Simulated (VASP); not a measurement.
# Ba2SO (P4/mmm) in VASP: single point with PBE

Aim: the single point of Ba2SO with PBE.

Everything below comes from runs of VASP 6.6.1. Logs are shortened: lines on timing, memory, paths and dates and some standing lists are left out, and cuts for length are marked.

## (1) The cell of the first run

The structure is tetragonal, space group P4/mmm (No. 123). Conventional cell: a = 4.293 Å, b = 4.293 Å, c = 6.078 Å, α = 90.00°, β = 90.00°, γ = 90.00°. Within 4.0 Å of O (site symmetry 4/mmm) lie 6 Ba at 3.04 Å. Within 4.0 Å of Ba (site symmetry 4/mmm) lie 4 S at 3.04 Å and 2 O at 3.04 Å. Within 4.0 Å of Ba (site symmetry 4/mmm) lie 4 O at 3.04 Å and 2 S at 3.04 Å. S (site symmetry 4/mmm) has 6 Ba at 3.04 Å within 4.0 Å.

## (2) Single point, PBE

Contents of INCAR:

```
SYSTEM = Ba2SO
PREC = Accurate
ENCUT = 600
EDIFF = 1E-6
ISMEAR = 0
SIGMA = 0.01
LREAL = .FALSE.
LASPH = .TRUE.
NELM = 120
ALGO = Normal
ISIF = 2
LWAVE = .FALSE.
LCHARG = .FALSE.
GGA = PE
NBANDS = 24
GGA_COMPAT = .FALSE.
```

Contents of KPOINTS:

```
regular mesh
0
G
  4 4 2
  0 0 0
```

Contents of POSCAR:

```
Ba2SO
1.0
    4.2930151457      0.0000000000      0.0000000000
    0.0000000000      4.2930151457      0.0000000000
    0.0000000000      0.0000000000      6.0775336334
O Ba S
1 2 1
Direct
    0.0000000000      0.0000000000      0.0000000000
    0.0000000000      0.0000000000      0.5000000000
    0.5000000000      0.5000000000      0.0000000000
    0.5000000000      0.5000000000      0.5000000000
```

Potentials or basis: VASP PAW PBE potentials, release 64 (O, Ba_sv, S).

Run with:

```console
cat potpaw_PBE.64/O/POTCAR potpaw_PBE.64/Ba_sv/POTCAR potpaw_PBE.64/S/POTCAR > POTCAR
mpirun -np 1 vasp_std > vasp.out
```

OUTCAR:

```text
SYSTEM = Ba2SO
   PREC = Accurate
   ENCUT = 600
   EDIFF = 1E-6
   ISMEAR = 0
   LREAL = .FALSE.
   LASPH = .TRUE.
   NELM = 120
   ISIF = 2
   GGA = PE

 ion  position               nearest neighbor table
   1  0.000  0.000  0.000-   3 3.04   3 3.04   3 3.04   3 3.04   2 3.04   2 3.04
   2  0.000  0.000  0.500-   4 3.04   4 3.04   4 3.04   4 3.04   1 3.04   1 3.04   3 4.30   3 4.30
                             3 4.30   3 4.30   3 4.30   3 4.30   3 4.30   3 4.30
   3  0.500  0.500  0.000-   1 3.04   1 3.04   1 3.04   1 3.04   4 3.04   4 3.04   2 4.30   2 4.30
                             2 4.30   2 4.30   2 4.30   2 4.30   2 4.30   2 4.30
   4  0.500  0.500  0.500-   2 3.04   2 3.04   2 3.04   2 3.04   3 3.04   3 3.04

  LATTYP: Found a simple tetragonal cell.
 ALAT       =     4.2930151457
 C/A-ratio  =     1.4156795229

  Lattice vectors:

 A1 = (   4.2930151457,   0.0000000000,   0.0000000000)
 A2 = (   0.0000000000,   4.2930151457,   0.0000000000)
 A3 = (   0.0000000000,   0.0000000000,   6.0775336334)

Analysis of symmetry for initial positions (statically):
=====================================================================
 Subroutine PRICEL returns:
 Original cell was already a primitive cell.

 Routine SETGRP: Setting up the symmetry group for a
 simple tetragonal supercell.

 Subroutine GETGRP returns: Found 16 space group operations
 (whereof 16 operations were pure point group operations)
 out of a pool of 16 trial point group operations.

The static configuration has the point symmetry D_4h.

Analysis of symmetry for dynamics (positions and initial velocities):
=====================================================================
 Subroutine PRICEL returns:
 Original cell was already a primitive cell.

 Routine SETGRP: Setting up the symmetry group for a
 simple tetragonal supercell.

 Subroutine GETGRP returns: Found 16 space group operations
 (whereof 16 operations were pure point group operations)
 out of a pool of 16 trial point group operations.

The dynamic configuration has the point symmetry D_4h.

 Subroutine INISYM returns: Found 16 space group operations
 (whereof 16 operations are pure point group operations),
 and found     1 'primitive' translations

----------------------------------------------------------------------------------------

                                     Primitive cell

  volume of cell :     112.0088

  direct lattice vectors                    reciprocal lattice vectors
     4.293015146  0.000000000  0.000000000     0.232936518  0.000000000  0.000000000
     0.000000000  4.293015146  0.000000000     0.000000000  0.232936518  0.000000000
     0.000000000  0.000000000  6.077533633     0.000000000  0.000000000  0.164540430

  length of vectors
     4.293015146  4.293015146  6.077533633     0.232936518  0.232936518  0.164540430

  position of ions in fractional coordinates (direct lattice)
     0.000000000  0.000000000  0.000000000
     0.000000000  0.000000000  0.500000000
     0.500000000  0.500000000  0.000000000
     0.500000000  0.500000000  0.500000000

  ion indices of the primitive-cell ions
   primitive index   ion index
                 1           1
                 2           2
                 3           3
                 4           4

----------------------------------------------------------------------------------------

 KPOINTS: regular mesh

Automatic generation of k-mesh.
 Grid dimensions read from file:
 generate k-points for:    4    4    2

 Generating k-lattice:

  Cartesian coordinates                     Fractional coordinates (reciprocal lattice)
     0.058234130  0.000000000  0.000000000     0.250000000  0.000000000  0.000000000
     0.000000000  0.058234130  0.000000000     0.000000000  0.250000000  0.000000000
     0.000000000  0.000000000  0.082270215     0.000000000  0.000000000  0.500000000

  Length of vectors
     0.058234130  0.058234130  0.082270215

  Shift w.r.t. Gamma in fractional coordinates (k-lattice)
     0.000000000  0.000000000  0.000000000

 Subroutine IBZKPT returns following result:
 ===========================================

 Found     12 irreducible k-points:

 Following reciprocal coordinates:
            Coordinates               Weight
  0.000000  0.000000  0.000000      1.000000
  0.250000  0.000000  0.000000      4.000000
  0.500000  0.000000  0.000000      2.000000
  0.250000  0.250000  0.000000      4.000000
  0.500000  0.250000  0.000000      4.000000
  0.500000  0.500000  0.000000      1.000000
  0.000000  0.000000  0.500000      1.000000
  0.250000  0.000000  0.500000      4.000000
  0.500000  0.000000  0.500000      2.000000
  0.250000  0.250000  0.500000      4.000000
  0.500000  0.250000  0.500000      4.000000
  0.500000  0.500000  0.500000      1.000000
   k-points           NKPTS =     12   k-points in BZ     NKDIM =     12   number of bands    NBANDS=     24
   number of dos      NEDOS =    301   number of ions     NIONS =      4
   total plane-waves  NPLWV =  64800
   dimension x,y,z NGX =    36 NGY =   36 NGZ =   50
   dimension x,y,z NGXF=    72 NGYF=   72 NGZF=  100
   ions per type =               1   2   1
   NGX,Y,Z   is equivalent  to a cutoff of  13.94, 13.94, 13.68 a.u.
   NGXF,Y,Z  is equivalent  to a cutoff of  27.88, 27.88, 27.35 a.u.
 SYSTEM =  Ba2SO
   PREC   = accura    normal or accurate (medium, high low for compatibility)
   ISTART =      0    job   : 0-new  1-cont  2-samecut
   ICHARG =      2    charge: 1-file 2-atom 10-const
   ISPIN  =      1    spin polarized calculation?
   LNONCOLLINEAR =      F non collinear calculations
   LSORBIT =      F    spin-orbit coupling
   LASPH  =      T    aspherical Exc in radial PAW
   ENCUT  =  600.0 eV  44.10 Ry    6.64 a.u.   8.57  8.57 12.14*2*pi/ulx,y,z
   NELM   =    120;   NELMIN=  2; NELMDL= -5     # of ELM steps
   EDIFF  = 0.1E-05   stopping-criterion for ELM
   LREAL  =      F    real-space projection
[... 7 lines left out ...]
   TEBEG  =    0.0;   TEEND  =   0.0 temperature during run
   PSTRESS=    0.0 pullay stress
   NELECT =      32.0000    total number of electrons
   NUPDOWN=      -1.0000    fix difference up-down
   EMIN   =  10.00;   EMAX   =-10.00  energy-range for DOS
   EFERMI =   0.00;   METHOD = LEGACY
   ISMEAR =     0;   SIGMA  =   0.01  broadening in eV -4-tet -1-fermi 0-gaus
   EFERMI_NEDOS =   21; number of points for ismear=-14 and -15
   IALGO  =     38    algorithm
   IMIX   =      4    mixing-type and parameters
     AMIX     =   0.40;   BMIX     =  1.00
     AMIX_MAG =   1.60;   BMIX_MAG =  1.00
  volume/ion in A,a.u.               =      28.00       188.97
  Fermi-wavevector in a.u.,A,eV,Ry     =   1.078220  2.037541 15.817570  1.162559
  Thomas-Fermi vector in A             =   2.214153
   LORBIT       =      0    0 simple, 1 ext, 2 COOP (PROOUT), +10 PAW based schemes
   GGA     = PE    functional components
   LHFCALC =     F    Hartree Fock is set to
   AEXX    =    0.0000 exact exchange contribution
   IVDW    =     0    specifies the selected vdW correction
   LEPSILON=     F    determine dielectric tensor
   LRPA    =     F    only Hartree local field effects (RPA)
 non-spin polarized calculation
 Gauss-broadening in eV      SIGMA  =   0.01
  energy-cutoff  :      600.00
  volume of cell :      112.01
 maximum number of plane-waves:      3784
 NGX is ok and might be reduce to    36
   NGX = 17   NGY = 17   NGZ = 25

 number of electron      31.9999999 magnetization

 Free energy of the ion-electron system (eV)
  ---------------------------------------------------
  ext. energy  EPLUGINS =         0.00000000
  ---------------------------------------------------
  free energy    TOTEN  =       -21.13441591 eV

  energy without entropy =      -21.13441591  energy(sigma->0) =      -21.13441591

 E-fermi :   1.8578     XC(G=0):  -8.8425

 val. band max:        1.7580118334   @ k =   0.0000   0.0000   0.0000
 cond. band min:       3.3116911395   @ k =   0.0000   0.0000   0.0000
 fundamental gap:      1.5536793061
 Fermi energy:         1.8578004274

 k-point     1 :       0.0000    0.0000    0.0000
  band No.  band energies     occupation
      1     -24.6564      2.00000
      2     -24.5325      2.00000
      3     -12.7747      2.00000
      4     -10.3481      2.00000
      5      -9.8890      2.00000
      6      -9.8890      2.00000
[... 16 lines left out ...]
     23       6.6258      0.00000
     24       7.5888      0.00000

 k-point     2 :       0.2500    0.0000    0.0000
  band No.  band energies     occupation
      1     -24.6302      2.00000
      2     -24.5298      2.00000
      3     -12.8665      2.00000
      4     -10.7503      2.00000
      5     -10.2418      2.00000
      6      -9.8088      2.00000
[... 16 lines left out ...]
     23       7.5269      0.00000
     24       8.0999      0.00000

 k-point     3 :       0.5000    0.0000    0.0000
  band No.  band energies     occupation
      1     -24.5998      2.00000
      2     -24.5311      2.00000
      3     -12.9572      2.00000
      4     -11.1846      2.00000
      5     -10.0873      2.00000
      6      -9.7544      2.00000
[... 16 lines left out ...]
     23       7.5004      0.00000
     24       7.8468      0.00000

 k-point     4 :       0.2500    0.2500    0.0000
  band No.  band energies     occupation
      1     -24.6101      2.00000
      2     -24.5229      2.00000
      3     -12.8680      2.00000
      4     -10.7258      2.00000
      5     -10.1642      2.00000
      6     -10.1245      2.00000
[... 16 lines left out ...]
     23       7.5625      0.00000
     24       7.8476      0.00000

 k-point     5 :       0.5000    0.2500    0.0000
  band No.  band energies     occupation
      1     -24.5886      2.00000
      2     -24.5171      2.00000
      3     -12.8740      2.00000
      4     -10.8722      2.00000
      5     -10.0660      2.00000
      6     -10.0648      2.00000
[... 16 lines left out ...]
     23       8.7289      0.00000
     24       8.9454      0.00000

 k-point     6 :       0.5000    0.5000    0.0000
  band No.  band energies     occupation
      1     -24.5774      2.00000
      2     -24.5029      2.00000
      3     -12.7825      2.00000
      4     -10.3449      2.00000
      5     -10.3449      2.00000
      6     -10.0419      2.00000
[... 16 lines left out ...]
     23       9.4284      0.00000
     24       9.5150      0.00000

 k-point     7 :       0.0000    0.0000    0.5000
  band No.  band energies     occupation
      1     -24.6242      2.00000
      2     -24.5636      2.00000
      3     -12.8635      2.00000
      4     -10.7881      2.00000
      5      -9.8081      2.00000
      6      -9.8081      2.00000
[... 16 lines left out ...]
     23       7.0804      0.00000
     24       7.8015      0.00000

 k-point     8 :       0.2500    0.0000    0.5000
  band No.  band energies     occupation
      1     -24.6114      2.00000
      2     -24.5470      2.00000
      3     -12.9543      2.00000
      4     -11.2121      2.00000
      5      -9.7829      2.00000
      6      -9.7538      2.00000
[... 16 lines left out ...]
     23       7.9400      0.00000
     24       8.0459      0.00000

 k-point     9 :       0.5000    0.0000    0.5000
  band No.  band energies     occupation
      1     -24.5985      2.00000
      2     -24.5302      2.00000
      3     -13.0441      2.00000
      4     -11.5402      2.00000
      5      -9.7564      2.00000
      6      -9.6976      2.00000
[... 16 lines left out ...]
     23       8.1524      0.00000
     24       8.2434      0.00000

 k-point    10 :       0.2500    0.2500    0.5000
  band No.  band energies     occupation
      1     -24.5994      2.00000
      2     -24.5316      2.00000
      3     -12.9549      2.00000
      4     -11.1957      2.00000
      5     -10.0230      2.00000
      6      -9.8120      2.00000
[... 16 lines left out ...]
     23       7.5473      0.00000
     24       7.6642      0.00000

 k-point    11 :       0.5000    0.2500    0.5000
  band No.  band energies     occupation
      1     -24.5873      2.00000
      2     -24.5162      2.00000
      3     -12.9596      2.00000
      4     -11.2524      2.00000
      5      -9.9750      2.00000
      6      -9.8673      2.00000
[... 16 lines left out ...]
     23       8.3775      0.00000
     24       8.9276      0.00000

 k-point    12 :       0.5000    0.5000    0.5000
  band No.  band energies     occupation
      1     -24.5761      2.00000
      2     -24.5021      2.00000
      3     -12.8672      2.00000
      4     -10.7252      2.00000
      5     -10.2264      2.00000
      6     -10.2264      2.00000
[... 16 lines left out ...]
     23       8.6734      0.00000
     24       9.4396      0.00000

------------------------ aborting loop because EDIFF is reached ----------------------------------------

  FORCE on cell =-STRESS in cart. coord.  units (eV):
  Direction    XX          YY          ZZ          XY          YZ          ZX
  --------------------------------------------------------------------------------------
  -------------------------------------------------------------------------------------
  Total        0.7911185      0.7911185      1.5672975      0.0000000     -0.0000000     -0.0000000
  in kB       11.3161814     11.3161814     22.4186686      0.0000000     -0.0000000     -0.0000000
  external PRESSURE =      15.0170105 kB  Pullay stress =       0.0000000 kB

 VOLUME and BASIS-vectors are now :
 -----------------------------------------------------------------------------
  energy-cutoff  :      600.00
  volume of cell :      112.01
      direct lattice vectors                 reciprocal lattice vectors
     4.293015146  0.000000000  0.000000000     0.232936518  0.000000000  0.000000000
     0.000000000  4.293015146  0.000000000     0.000000000  0.232936518  0.000000000
     0.000000000  0.000000000  6.077533633     0.000000000  0.000000000  0.164540430

 POSITION                                       TOTAL-FORCE (eV/Angst)
 -----------------------------------------------------------------------------------
      0.00000      0.00000      0.00000         0.000000      0.000000      0.000000
      0.00000      0.00000      3.03877         0.000000      0.000000      0.000000
      2.14651      2.14651      0.00000         0.000000      0.000000      0.000000
      2.14651      2.14651      3.03877         0.000000      0.000000      0.000000
 -----------------------------------------------------------------------------------
    total drift:                                0.000000      0.000000      0.000000

  FREE ENERGIE OF THE ION-ELECTRON SYSTEM (eV)
  ---------------------------------------------------
  free  energy   TOTEN  =       -21.1344159076 eV

  energy  without entropy=      -21.1344159076  energy(sigma->0) =      -21.13441591
```

It took 32 s on 1 thread of Intel Xeon 8481C, shared host; peak memory 0.26 GiB.

Results:

```yaml
Free_energy: -21.1344 eV
Pressure: 1.5 GPa
Band_gap_on_the_k_mesh: 1.55 eV
```

Caveat: the k points lie up to 0.52 Å⁻¹ apart; spin-orbit coupling is left out, which moves the levels of the heavy elements.
